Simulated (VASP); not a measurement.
# LiV2 (LiV2 in the C11b ordering) (I4/mmm) in VASP: a series of runs, part 2 of 3

VASP 6.6.1.

## 3. Single point, LDA

This run uses another cell than the first one, of 16.27 Å³/atom, 1.230 times its volume.

Input file INCAR:

```
PREC = Accurate
ENCUT = 520
EDIFF = 1E-6
ISMEAR = 0
SIGMA = 0.1
LREAL = False
LASPH = True
NELM = 100
ALGO = Normal
ISIF = 2
LWAVE = False
LCHARG = False
GGA = CA
NBANDS = 22
```

Input file KPOINTS:

```
regular mesh
0
Gamma
  6 6 6
```

Input file POSCAR:

```
LiV2
1.0
    3.1923000000      0.0000000000      0.0000000000
    0.0000000000      3.1923000000      0.0000000000
    1.5961500000      1.5961500000      4.7884400000
Li V
1 2
Direct
    0.0000000000      0.0000000000      0.0000000000
    0.6666666700      0.6666666700      0.6666666700
    0.3333333300      0.3333333300      0.3333333300
```

Potentials or basis: VASP PAW LDA potentials, release 64 (Li_sv, V_sv).

On the command line:

```bash
$ cat potpaw_LDA.64/Li_sv/POTCAR potpaw_LDA.64/V_sv/POTCAR > POTCAR
$ mpirun -np 1 vasp_std > vasp.out
```

OUTCAR:

```text
PREC = Accurate
   ENCUT = 520
   EDIFF = 1E-6
   ISMEAR = 0
   LREAL = False
   LASPH = True
   NELM = 100
   ISIF = 2
   GGA = CA

 ion  position               nearest neighbor table
   1  0.000  0.000  0.000-
   2  0.667  0.667  0.667-   3 2.76   3 2.76   3 2.76   3 2.76
   3  0.333  0.333  0.333-   2 2.76   2 2.76   2 2.76   2 2.76

  LATTYP: Found a body centered tetragonal cell.
 ALAT       =     3.1923000000
 C/A-ratio  =     2.9999937349

  Lattice vectors:

 A1 = (   1.5961500000,  -1.5961500000,  -4.7884400000)
 A2 = (  -1.5961500000,   1.5961500000,  -4.7884400000)
 A3 = (   1.5961500000,   1.5961500000,   4.7884400000)

Analysis of symmetry for initial positions (statically):
=====================================================================
 Subroutine PRICEL returns:
 Original cell was already a primitive cell.

 Routine SETGRP: Setting up the symmetry group for a
 body centered tetragonal supercell.

 Subroutine GETGRP returns: Found 16 space group operations
 (whereof 16 operations were pure point group operations)
 out of a pool of 16 trial point group operations.

The static configuration has the point symmetry D_4h.

Analysis of symmetry for dynamics (positions and initial velocities):
=====================================================================
 Subroutine PRICEL returns:
 Original cell was already a primitive cell.

 Routine SETGRP: Setting up the symmetry group for a
 body centered tetragonal supercell.

 Subroutine GETGRP returns: Found 16 space group operations
 (whereof 16 operations were pure point group operations)
 out of a pool of 16 trial point group operations.

The dynamic configuration has the point symmetry D_4h.

 Subroutine INISYM returns: Found 16 space group operations
 (whereof 16 operations are pure point group operations),
 and found     1 'primitive' translations

----------------------------------------------------------------------------------------

                                     Primitive cell

  volume of cell :      48.7979

  direct lattice vectors                    reciprocal lattice vectors
     3.192300000  0.000000000  0.000000000     0.313253767  0.000000000 -0.104418140
     0.000000000  3.192300000  0.000000000     0.000000000  0.313253767 -0.104418140
     1.596150000  1.596150000  4.788440000     0.000000000  0.000000000  0.208836281

  length of vectors
     3.192300000  3.192300000  5.293821614     0.330198532  0.330198532  0.208836281

  position of ions in fractional coordinates (direct lattice)
     0.000000000  0.000000000  0.000000000
     0.666666670  0.666666670  0.666666670
     0.333333330  0.333333330  0.333333330

  ion indices of the primitive-cell ions
   primitive index   ion index
                 1           1
                 2           2
                 3           3

----------------------------------------------------------------------------------------

 KPOINTS: regular mesh

Automatic generation of k-mesh.
 Grid dimensions read from file:
 generate k-points for:    6    6    6

 Generating k-lattice:

  Cartesian coordinates                     Fractional coordinates (reciprocal lattice)
     0.052208961  0.000000000 -0.017403023     0.166666667  0.000000000 -0.000000000
     0.000000000  0.052208961 -0.017403023     0.000000000  0.166666667 -0.000000000
     0.000000000  0.000000000  0.034806047     0.000000000  0.000000000  0.166666667

  Length of vectors
     0.055033089  0.055033089  0.034806047

  Shift w.r.t. Gamma in fractional coordinates (k-lattice)
     0.000000000  0.000000000  0.000000000

 Subroutine IBZKPT returns following result:
 ===========================================

 Found     30 irreducible k-points:

 Following reciprocal coordinates:
            Coordinates               Weight
  0.000000  0.000000  0.000000      1.000000
  0.166667  0.000000  0.000000      8.000000
  0.333333  0.000000  0.000000      8.000000
  0.500000  0.000000  0.000000      4.000000
  0.166667  0.166667  0.000000      8.000000
  0.333333  0.166667  0.000000     16.000000
[... 16 lines left out ...]
 -0.333333 -0.333333  0.166667      4.000000
 -0.166667 -0.333333  0.166667     16.000000
 [... further k-points ...]
   k-points           NKPTS =     30   k-points in BZ     NKDIM =     30   number of bands    NBANDS=     22
   number of dos      NEDOS =    301   number of ions     NIONS =      3
   total plane-waves  NPLWV =  23040
   dimension x,y,z NGX =    24 NGY =   24 NGZ =   40
   dimension x,y,z NGXF=    48 NGYF=   48 NGZF=   80
   ions per type =               1   2
   NGX,Y,Z   is equivalent  to a cutoff of  12.50, 12.50, 12.56 a.u.
   NGXF,Y,Z  is equivalent  to a cutoff of  25.00, 25.00, 25.12 a.u.
 SYSTEM =  unknown system
   PREC   = accura    normal or accurate (medium, high low for compatibility)
   ISTART =      0    job   : 0-new  1-cont  2-samecut
   ICHARG =      2    charge: 1-file 2-atom 10-const
   ISPIN  =      1    spin polarized calculation?
   LNONCOLLINEAR =      F non collinear calculations
   LSORBIT =      F    spin-orbit coupling
   LASPH  =      T    aspherical Exc in radial PAW
   ENCUT  =  520.0 eV  38.22 Ry    6.18 a.u.   5.94  5.94  9.84*2*pi/ulx,y,z
   NELM   =    100;   NELMIN=  2; NELMDL= -5     # of ELM steps
   EDIFF  = 0.1E-05   stopping-criterion for ELM
   LREAL  =      F    real-space projection
   EDIFFG = 0.1E-04   stopping-criterion for IOM
   NSW    =      0    number of steps for IOM
   IBRION =     -1    ionic relax: 0-MD 1-quasi-New 2-CG
   NFREE  =      0    steps in history (QN), initial steepest desc. (CG)
   ISIF   =      2    stress and relaxation
   ISYM   =      2    0-nonsym 1-usesym 2-fastsym
   POTIM  = 0.5000    time-step for ionic-motion
   TEBEG  =    0.0;   TEEND  =   0.0 temperature during run
   PSTRESS=    0.0 pullay stress
   NELECT =      29.0000    total number of electrons
   NUPDOWN=      -1.0000    fix difference up-down
   EMIN   =  10.00;   EMAX   =-10.00  energy-range for DOS
   EFERMI =   0.00;   METHOD = LEGACY
   ISMEAR =     0;   SIGMA  =   0.10  broadening in eV -4-tet -1-fermi 0-gaus
   EFERMI_NEDOS =   21; number of points for ismear=-14 and -15
   IALGO  =     38    algorithm
   IMIX   =      4    mixing-type and parameters
     AMIX     =   0.40;   BMIX     =  1.00
     AMIX_MAG =   1.60;   BMIX_MAG =  1.00
  volume/ion in A,a.u.               =      16.27       109.77
  Fermi-wavevector in a.u.,A,eV,Ry     =   1.376386  2.600993 25.775412  1.894439
  Thomas-Fermi vector in A             =   2.501636
   LORBIT       =      0    0 simple, 1 ext, 2 COOP (PROOUT), +10 PAW based schemes
   GGA     = CA    functional components
   LHFCALC =     F    Hartree Fock is set to
   AEXX    =    0.0000 exact exchange contribution
   IVDW    =     0    specifies the selected vdW correction
   LEPSILON=     F    determine dielectric tensor
   LRPA    =     F    only Hartree local field effects (RPA)
 non-spin polarized calculation
 Gauss-broadening in eV      SIGMA  =   0.10
  energy-cutoff  :      520.00
  volume of cell :       48.80
 maximum number of plane-waves:      1334
   NGX = 11   NGY = 11   NGZ = 19

 number of electron      28.9999994 magnetization

 Free energy of the ion-electron system (eV)
  ---------------------------------------------------
  ext. energy  EPLUGINS =         0.00000000
  ---------------------------------------------------
  free energy    TOTEN  =       -19.26216345 eV

  energy without entropy =      -19.23098985  energy(sigma->0) =      -19.24657665

 E-fermi :   5.2453     XC(G=0): -10.8419

 val. band max:        5.2306236929   @ k =  -0.1667  -0.1667   0.1667
 cond. band min:       5.2458886136   @ k =   0.5000   0.3333   0.0000
 fundamental gap:      0.0152649207
 Fermi energy:         5.2453159093

 k-point     1 :       0.0000    0.0000    0.0000
  band No.  band energies     occupation
      1     -58.2478      2.00000
      2     -58.1620      2.00000
      3     -38.5457      2.00000
      4     -32.5748      2.00000
      5     -32.4824      2.00000
      6     -32.4824      2.00000
[... 14 lines left out ...]
     21       8.4897      0.00000
     22       8.8150      0.00000

 k-point     2 :       0.1667    0.0000    0.0000
  band No.  band energies     occupation
      1     -58.2404      2.00000
      2     -58.1660      2.00000
      3     -38.5445      2.00000
      4     -32.5759      2.00000
      5     -32.5173      2.00000
      6     -32.4692      2.00000
[... 542 lines left out ...]
 k-point    24 :      -0.1667   -0.3333    0.1667
  band No.  band energies     occupation
      1     -58.2145      2.00000
      2     -58.1817      2.00000
      3     -38.5409      2.00000
      4     -32.5719      2.00000
      5     -32.5626      2.00000
      6     -32.4754      2.00000
[... 14 lines left out ...]
     21       7.3752      0.00000
     22       9.0512      0.00000

 [... further k-points ...]
[... 5 lines left out ...]
  --------------------------------------------------------------------------------------
  -------------------------------------------------------------------------------------
  Total       -5.7872326     -5.7872326     -7.1486966      0.0000000     -0.0000000     -0.0000000
  in kB     -190.0115838   -190.0115838   -234.7123823      0.0000000     -0.0000000     -0.0000000
  external PRESSURE =    -204.9118500 kB  Pullay stress =       0.0000000 kB

 VOLUME and BASIS-vectors are now :
 -----------------------------------------------------------------------------
  energy-cutoff  :      520.00
  volume of cell :       48.80
      direct lattice vectors                 reciprocal lattice vectors
     3.192300000  0.000000000  0.000000000     0.313253767  0.000000000 -0.104418140
     0.000000000  3.192300000  0.000000000     0.000000000  0.313253767 -0.104418140
     1.596150000  1.596150000  4.788440000     0.000000000  0.000000000  0.208836281

 POSITION                                       TOTAL-FORCE (eV/Angst)
 -----------------------------------------------------------------------------------
      0.00000      0.00000      0.00000         0.000000      0.000000      0.000000
      3.19230      3.19230      3.19229         0.000000      0.000000     -1.780521
      1.59615      1.59615      1.59615        -0.000000     -0.000000      1.780521
 -----------------------------------------------------------------------------------
    total drift:                                0.000000      0.000000      0.000000

  FREE ENERGIE OF THE ION-ELECTRON SYSTEM (eV)
  ---------------------------------------------------
  free  energy   TOTEN  =       -19.2621634497 eV

  energy  without entropy=      -19.2309898547  energy(sigma->0) =      -19.24657665
```

OSZICAR:

```text
N       E                     dE             d eps       ncg     rms          rms(c)
DAV:   1     0.356059601518E+03    0.35606E+03   -0.16289E+04  1320   0.139E+03
DAV:   2    -0.115619213095E+02   -0.36762E+03   -0.36041E+03  1374   0.469E+02
DAV:   3    -0.235367736518E+02   -0.11975E+02   -0.11335E+02  1626   0.945E+01
DAV:   4    -0.242034238786E+02   -0.66665E+00   -0.66523E+00  2018   0.165E+01
DAV:   5    -0.242100905736E+02   -0.66667E-02   -0.66652E-02  1610   0.170E+00    0.193E+01
DAV:   6    -0.203724578508E+02    0.38376E+01   -0.50206E+01  1348   0.489E+01    0.869E+00
DAV:   7    -0.193106796418E+02    0.10618E+01   -0.60893E+00  1326   0.200E+01    0.139E+00
DAV:   8    -0.192683640023E+02    0.42316E-01   -0.18505E-01  1440   0.282E+00    0.697E-01
DAV:   9    -0.192625409343E+02    0.58231E-02   -0.19564E-02  1564   0.141E+00    0.161E-01
DAV:  10    -0.192621896312E+02    0.35130E-03   -0.28824E-03  1788   0.318E-01    0.519E-02
DAV:  11    -0.192621609108E+02    0.28720E-04   -0.13496E-04  1400   0.108E-01    0.259E-02
DAV:  12    -0.192621638453E+02   -0.29345E-05   -0.97801E-06  1736   0.217E-02    0.689E-03
DAV:  13    -0.192621634497E+02    0.39563E-06   -0.19874E-06   984   0.670E-03
   1 F= -.19262163E+02 E0= -.19246577E+02  d E =-.311736E-01
```

stdout:

```text
POSCAR found type information on POSCAR LiV
 POSCAR found :  2 types and       3 ions
 scaLAPACK will be used
 LDA part: xc-table for (Slater(with rela. corr.)+CA(PZ))
 , standard interpolation
 POSCAR, INCAR and KPOINTS ok, starting setup
 FFT: planning ... GRIDC
 FFT: planning ... GRID_SOFT
 FFT: planning ... GRID
 WAVECAR not read
 entering main loop
```

Wall time 12 s (1 thread of Intel Xeon Platinum 8488C (Sapphire Rapids), shared host); peak memory 0.15 GiB.

What came out:

```
Free energy   : -19.2622 eV
Largest force : 1.781 eV/Å
```

Forces on the atoms (eV/Å):
```
Li   0.000  0.000  0.000
V    0.000  0.000 -1.781
V    0.000  0.000  1.781
```

Caveat: the cutoff is under 1.25 times the usual one of these potentials, so pressure, stress and relaxed cells hold a basis-set (Pulay) error; forces of over 1 eV/Å act on the atoms, so gaps and moduli don't describe the material at rest.

(Continued in part 3 of 3.)
